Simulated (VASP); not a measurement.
# DyTe (F-43m) in VASP: single point with PBE+U

Aim: the single point of DyTe with PBE+U.

Everything below comes from runs of VASP 6.6.1. Logs are shortened: lines on timing, memory, paths and dates and some standing lists are left out, and cuts for length are marked.

**1. The cell of the first run**

It takes space group F-43m (No. 216, cubic). The conventional cell has a = 6.735 Å, b = 6.735 Å, c = 6.735 Å, α = 90.00°, β = 90.00°, γ = 90.00°. Dy (site symmetry -43m) has 4 Te at 2.92 Å within 3.8 Å. Te (site symmetry -43m) has 4 Dy at 2.92 Å within 3.8 Å.

**2. Single point, PBE+U, collinear spin, ferromagnetic start**

Input file INCAR:

```
SYSTEM = DyTe
PREC = Accurate ; ENCUT = 600
EDIFF = 1E-6 ; ISMEAR = 0
SIGMA = 0.05 ; LREAL = .False.
LASPH = .True. ; NELM = 200
ALGO = Normal ; ISIF = 2
LWAVE = .False. ; LCHARG = .True.
ISPIN = 2 ; MAGMOM = 5 0
LORBIT = 11 ; LMAXMIX = 6
LDAU = .True. ; LDAUTYPE = 2
LDAUL = 3 -1 ; LDAUU = 8 0
LDAUJ = 0 0 ; LDAUPRINT = 1
GGA = PE ; LELF = .True.
LVHAR = .True. ; NBANDS = 24
GGA_COMPAT = .False.
```

Input file KPOINTS:

```
Automatic mesh
0
Gamma
  5 5 5
  0 0 0
```

Input file POSCAR:

```
DyTe
1.0
    0.0000000000      3.3674145200      3.3674145200
    3.3674145200      0.0000000000      3.3674145200
    3.3674145200      3.3674145200      0.0000000000
Dy Te
1 1
Direct
    0.0000000000      0.0000000000      0.0000000000
    0.2500000000      0.2500000000      0.2500000000
```

Potentials or basis: VASP PAW PBE potentials, release 64 (Dy, Te).

On the command line:

```
cat potpaw_PBE.64/Dy/POTCAR potpaw_PBE.64/Te/POTCAR > POTCAR
mpirun -np 1 vasp_std > vasp.out
```

OUTCAR:

```text
SYSTEM = DyTe
   PREC = Accurate
   ENCUT = 600
   EDIFF = 1E-6
   ISMEAR = 0
   LREAL = .False.
   LASPH = .True.
   NELM = 200
   ISIF = 2
   ISPIN = 2
   LORBIT = 11
   GGA = PE

 ion  position               nearest neighbor table
   1  0.000  0.000  0.000-   2 2.92   2 2.92   2 2.92   2 2.92
   2  0.250  0.250  0.250-   1 2.92   1 2.92   1 2.92   1 2.92

  LATTYP: Found a face centered cubic cell.
 ALAT       =     6.7348290400

  Lattice vectors:

 A1 = (   0.0000000000,   3.3674145200,   3.3674145200)
 A2 = (   3.3674145200,   0.0000000000,   3.3674145200)
 A3 = (   3.3674145200,   3.3674145200,   0.0000000000)

Analysis of symmetry for initial positions (statically):
=====================================================================
 Subroutine PRICEL returns:
 Original cell was already a primitive cell.

 Routine SETGRP: Setting up the symmetry group for a
 face centered cubic supercell.

 Subroutine GETGRP returns: Found 24 space group operations
 (whereof 24 operations were pure point group operations)
 out of a pool of 48 trial point group operations.

The static configuration has the point symmetry T_d .

Analysis of symmetry for dynamics (positions and initial velocities):
=====================================================================
 Subroutine PRICEL returns:
 Original cell was already a primitive cell.

 Routine SETGRP: Setting up the symmetry group for a
 face centered cubic supercell.

 Subroutine GETGRP returns: Found 24 space group operations
 (whereof 24 operations were pure point group operations)
 out of a pool of 48 trial point group operations.

The dynamic configuration has the point symmetry T_d .

Analysis of structural, dynamic, and magnetic symmetry:
=====================================================================
 Subroutine PRICEL returns:
 Original cell was already a primitive cell.

 Routine SETGRP: Setting up the symmetry group for a
 face centered cubic supercell.

 Subroutine GETGRP returns: Found 24 space group operations
 (whereof 24 operations were pure point group operations)
 out of a pool of 48 trial point group operations.

The overall configuration has the point symmetry T_d .

 Subroutine INISYM returns: Found 24 space group operations
 (whereof 24 operations are pure point group operations),
 and found     1 'primitive' translations

----------------------------------------------------------------------------------------

                                     Primitive cell

  volume of cell :      76.3695

  direct lattice vectors                    reciprocal lattice vectors
     0.000000000  3.367414520  3.367414520    -0.148481869  0.148481869  0.148481869
     3.367414520  0.000000000  3.367414520     0.148481869 -0.148481869  0.148481869
     3.367414520  3.367414520  0.000000000     0.148481869  0.148481869 -0.148481869

  length of vectors
     4.762243284  4.762243284  4.762243284     0.257178140  0.257178140  0.257178140

  position of ions in fractional coordinates (direct lattice)
     0.000000000  0.000000000  0.000000000
     0.250000000  0.250000000  0.250000000

  ion indices of the primitive-cell ions
   primitive index   ion index
                 1           1
                 2           2

----------------------------------------------------------------------------------------

 KPOINTS: Automatic mesh

Automatic generation of k-mesh.
 Grid dimensions read from file:
 generate k-points for:    5    5    5

 Generating k-lattice:

[... 55 lines left out ...]
   TEBEG  =    0.0;   TEEND  =   0.0 temperature during run
   PSTRESS=    0.0 pullay stress
   NELECT =      26.0000    total number of electrons
   NUPDOWN=      -1.0000    fix difference up-down
   EMIN   =  10.00;   EMAX   =-10.00  energy-range for DOS
   EFERMI =   0.00;   METHOD = LEGACY
   ISMEAR =     0;   SIGMA  =   0.05  broadening in eV -4-tet -1-fermi 0-gaus
   EFERMI_NEDOS =   21; number of points for ismear=-14 and -15
   IALGO  =     38    algorithm
   IMIX   =      4    mixing-type and parameters
     AMIX     =   0.40;   BMIX     =  1.00
     AMIX_MAG =   1.60;   BMIX_MAG =  1.00
  volume/ion in A,a.u.               =      38.18       257.68
  Fermi-wavevector in a.u.,A,eV,Ry     =   1.143122  2.160188 17.779122  1.306729
  Thomas-Fermi vector in A             =   2.279818
   LORBIT       =     11    0 simple, 1 ext, 2 COOP (PROOUT), +10 PAW based schemes
 LDA+U is selected, type is set to LDAUTYPE =  2
   angular momentum for each species LDAUL =     3   -1
   U (eV)           for each species LDAUU =   8.0  0.0
   J (eV)           for each species LDAUJ =   0.0  0.0
   GGA     = PE    functional components
   LHFCALC =     F    Hartree Fock is set to
   AEXX    =    0.0000 exact exchange contribution
   IVDW    =     0    specifies the selected vdW correction
   LEPSILON=     F    determine dielectric tensor
   LRPA    =     F    only Hartree local field effects (RPA)
 spin polarized calculation
 Gauss-broadening in eV      SIGMA  =   0.05
  energy-cutoff  :      600.00
  volume of cell :       76.37
 maximum number of plane-waves:      2637
 NGX is ok and might be reduce to    40
   NGX = 19   NGY = 19   NGZ = 19

atom =   1  type =  1  l = 3

 onsite density matrix

spin component  1

  0.9948 -0.0000 -0.0001  0.0000  0.0000  0.0000 -0.0000
 -0.0000  0.9939  0.0000  0.0000  0.0000 -0.0000  0.0000
 -0.0001  0.0000  0.9949 -0.0000 -0.0000 -0.0000  0.0000
  0.0000  0.0000 -0.0000  0.9947  0.0000 -0.0000  0.0000
  0.0000  0.0000 -0.0000  0.0000  0.9949  0.0000  0.0001
  0.0000 -0.0000 -0.0000 -0.0000  0.0000  0.9949  0.0000
 -0.0000  0.0000  0.0000  0.0000  0.0001  0.0000  0.9948

spin component  2

  0.3061 -0.0000  0.2361 -0.0000 -0.0000 -0.0000  0.0000
 -0.0000  0.9877  0.0000  0.0000  0.0000  0.0000  0.0000
  0.2361  0.0000  0.1842  0.0000 -0.0000  0.0000  0.0000
 -0.0000  0.0000  0.0000  0.4890 -0.0000 -0.0000  0.0000
 -0.0000  0.0000 -0.0000 -0.0000  0.1842 -0.0000 -0.2361
 -0.0000  0.0000  0.0000 -0.0000 -0.0000  0.0013 -0.0000
  0.0000  0.0000  0.0000  0.0000 -0.2361 -0.0000  0.3061

 occupancies and eigenvectors

  o =  0.0013  v =  0.0000  0.0000  0.0000  0.0000  0.0000  0.0000  0.0000 -0.0002  0.0000  0.0003  0.0000  0.0012 -1.0000  0.0009      0.0000  0.0000  0.0000  0.0000  0.0000  0.0000  0.0000  0.0000  0.0000  0.0000  0.0000  0.0000  0.0000  0.0000
  o =  0.0013  v =  0.0000  0.0000  0.0000  0.0000  0.0000  0.0000  0.0000  0.0368 -0.0000 -0.0475 -0.0000 -0.7891 -0.0015 -0.6113      0.0000  0.0000  0.0000  0.0000  0.0000  0.0000  0.0000  0.0000  0.0000  0.0000  0.0000  0.0000  0.0000  0.0000
  o =  0.0013  v =  0.0000  0.0000  0.0000  0.0000  0.0000  0.0000  0.0000 -0.6113  0.0000  0.7891 -0.0000 -0.0475  0.0003 -0.0368      0.0000  0.0000  0.0000  0.0000  0.0000  0.0000  0.0000  0.0000  0.0000  0.0000  0.0000  0.0000  0.0000  0.0000
  o =  0.4890  v =  0.0000  0.0000  0.0000  0.0000  0.0000  0.0000  0.0000 -0.0005  0.0000 -0.0004 -1.0000 -0.0034 -0.0000  0.0044      0.0000  0.0000  0.0000  0.0000  0.0000  0.0000  0.0000  0.0000  0.0000  0.0000  0.0000  0.0000  0.0000  0.0000
  o =  0.4890  v =  0.0000  0.0000  0.0000  0.0000  0.0000  0.0000  0.0000 -0.0057  0.0000 -0.0044  0.0056 -0.6123 -0.0000  0.7905      0.0000  0.0000  0.0000  0.0000  0.0000  0.0000  0.0000  0.0000  0.0000  0.0000  0.0000  0.0000  0.0000  0.0000
  o =  0.4890  v =  0.0000  0.0000  0.0000  0.0000  0.0000  0.0000  0.0000  0.7905  0.0000  0.6124 -0.0006 -0.0044 -0.0000  0.0057      0.0000  0.0000  0.0000  0.0000  0.0000  0.0000  0.0000  0.0000  0.0000  0.0000  0.0000  0.0000  0.0000  0.0000
  o =  0.9877  v =  0.0000  0.0000  0.0000  0.0000  0.0000  0.0000  0.0000 -0.0000  1.0000 -0.0000  0.0000  0.0000  0.0000 -0.0000      0.0000  0.0000  0.0000  0.0000  0.0000  0.0000  0.0000  0.0000  0.0000  0.0000  0.0000  0.0000  0.0000  0.0000
  o =  0.9939  v =  0.0000 -1.0000  0.0000  0.0000 -0.0000  0.0000  0.0000  0.0000  0.0000  0.0000  0.0000  0.0000  0.0000  0.0000      0.0000  0.0000  0.0000  0.0000  0.0000  0.0000  0.0000  0.0000  0.0000  0.0000  0.0000  0.0000  0.0000  0.0000
  o =  0.9947  v =  0.0000 -0.0000  0.0000  0.0004  0.6124 -0.0000 -0.7906  0.0000  0.0000  0.0000  0.0000  0.0000  0.0000  0.0000      0.0000  0.0000  0.0000  0.0000  0.0000  0.0000  0.0000  0.0000  0.0000  0.0000  0.0000  0.0000  0.0000  0.0000
  o =  0.9947  v = -0.7906 -0.0000 -0.6124  0.0000  0.0000  0.0000 -0.0000  0.0000  0.0000  0.0000  0.0000  0.0000  0.0000  0.0000      0.0000  0.0000  0.0000  0.0000  0.0000  0.0000  0.0000  0.0000  0.0000  0.0000  0.0000  0.0000  0.0000  0.0000
  o =  0.9947  v =  0.0000  0.0000  0.0000  1.0000 -0.0003  0.0000  0.0003  0.0000  0.0000  0.0000  0.0000  0.0000  0.0000  0.0000      0.0000  0.0000  0.0000  0.0000  0.0000  0.0000  0.0000  0.0000  0.0000  0.0000  0.0000  0.0000  0.0000  0.0000
  o =  0.9949  v =  0.0000  0.0000  0.0000  0.0000 -0.4930  0.7818 -0.3818  0.0000  0.0000  0.0000  0.0000  0.0000  0.0000  0.0000      0.0000  0.0000  0.0000  0.0000  0.0000  0.0000  0.0000  0.0000  0.0000  0.0000  0.0000  0.0000  0.0000  0.0000
  o =  0.9949  v =  0.0000  0.0000 -0.0000  0.0000 -0.6181 -0.6235 -0.4787  0.0000  0.0000  0.0000  0.0000  0.0000  0.0000  0.0000      0.0000  0.0000  0.0000  0.0000  0.0000  0.0000  0.0000  0.0000  0.0000  0.0000  0.0000  0.0000  0.0000  0.0000
  o =  0.9949  v =  0.6124 -0.0000 -0.7906  0.0000  0.0000  0.0000 -0.0000  0.0000  0.0000  0.0000  0.0000  0.0000  0.0000  0.0000      0.0000  0.0000  0.0000  0.0000  0.0000  0.0000  0.0000  0.0000  0.0000  0.0000  0.0000  0.0000  0.0000  0.0000

 number of electron      25.9999997 magnetization       4.6746606

 Free energy of the ion-electron system (eV)
  ---------------------------------------------------
  ext. energy  EPLUGINS =         0.00000000
  ---------------------------------------------------
  free energy    TOTEN  =        -9.63644398 eV

  energy without entropy =       -9.60500068  energy(sigma->0) =       -9.62072233

 E-fermi :   4.1797     XC(G=0):  -8.6035

 val. band max:        4.1783496213   @ k =  -0.4000   0.4000   0.2000
 cond. band min:       4.1814350906   @ k =  -0.4000   0.4000   0.0000
 fundamental gap:      0.0030854694
 Fermi energy:         4.1796804720

 spin component 1

 k-point     1 :       0.0000    0.0000    0.0000
  band No.  band energies     occupation
      1     -43.4315      1.00000
      2     -19.4170      1.00000
      3     -19.4170      1.00000
      4     -19.4170      1.00000
      5      -8.2665      1.00000
      6      -3.3095      1.00000
[... 259 lines left out ...]
     23      10.5481      0.00000
     24      11.7197      0.00000
 Fermi energy:         4.1796804720

 spin component 2

 k-point     1 :       0.0000    0.0000    0.0000
  band No.  band energies     occupation
      1     -41.4029      1.00000
      2     -17.9754      1.00000
      3     -17.9753      1.00000
      4     -17.9753      1.00000
      5      -8.2499      1.00000
      6      -0.1425      1.00000
[... 259 lines left out ...]
     23      11.1319      0.00000
     24      12.1871      0.00000

------------------------ aborting loop because EDIFF is reached ----------------------------------------

  FORCE on cell =-STRESS in cart. coord.  units (eV):
  Direction    XX          YY          ZZ          XY          YZ          ZX
  --------------------------------------------------------------------------------------
  -------------------------------------------------------------------------------------
  Total        2.5984717      2.5984717      2.5984717      0.0000000      0.0000000      0.0000000
  in kB       54.5140991     54.5140991     54.5140991      0.0000000      0.0000000      0.0000000
  external PRESSURE =      54.5140991 kB  Pullay stress =       0.0000000 kB

 VOLUME and BASIS-vectors are now :
 -----------------------------------------------------------------------------
  energy-cutoff  :      600.00
  volume of cell :       76.37
      direct lattice vectors                 reciprocal lattice vectors
     0.000000000  3.367414520  3.367414520    -0.148481869  0.148481869  0.148481869
     3.367414520  0.000000000  3.367414520     0.148481869 -0.148481869  0.148481869
     3.367414520  3.367414520  0.000000000     0.148481869  0.148481869 -0.148481869

 POSITION                                       TOTAL-FORCE (eV/Angst)
 -----------------------------------------------------------------------------------
      0.00000      0.00000      0.00000        -0.000000     -0.000000     -0.000000
      1.68371      1.68371      1.68371         0.000000      0.000000      0.000000
 -----------------------------------------------------------------------------------
    total drift:                                0.000000      0.000000      0.000000

  FREE ENERGIE OF THE ION-ELECTRON SYSTEM (eV)
  ---------------------------------------------------
  free  energy   TOTEN  =        -9.6364439807 eV

  energy  without entropy=       -9.6050006828  energy(sigma->0) =       -9.62072233

 total charge

# of ion       s       p       d       f       tot
--------------------------------------------------
    1        2.091   5.876   0.481   9.413  17.861
    2        1.342   2.212   0.023   0.000   3.576
--------------------------------------------------
tot          3.433   8.087   0.504   9.413  21.437

 magnetization (x)

# of ion       s       p       d       f       tot
--------------------------------------------------
    1        0.004  -0.058   0.065   4.501   4.512
    2       -0.003  -0.025   0.003   0.000  -0.025
--------------------------------------------------
tot          0.001  -0.083   0.067   4.501   4.487
```

Wall time 4.5 min (1 thread of Intel Xeon 8481C, shared host); peak memory 0.32 GiB.

What came out:

| Item | Value |
| --- | --- |
| Free energy | -9.6364 eV |
| Pressure | 5.5 GPa |
| Net moment | 4.67 μB per cell |
| Site moments | Dy +4.51; Te -0.03 μB |
| Valence electrons inside the program's atomic spheres | Dy 17.86; Te 3.58 |

Eigenvalues of the final occupation matrices:
```csv
site,spin,trace,eigenvalues
site 1 f,1,6.96,0.99 0.99 0.99 0.99 0.99 0.99 0.99
site 1 f,2,2.46,0.00 0.00 0.00 0.49 0.49 0.49 0.99
```

Caveat: the magnetic or orbital state may not be the lowest; the cell stands under pressure; spin-orbit coupling is left out, which moves the levels of the heavy elements.
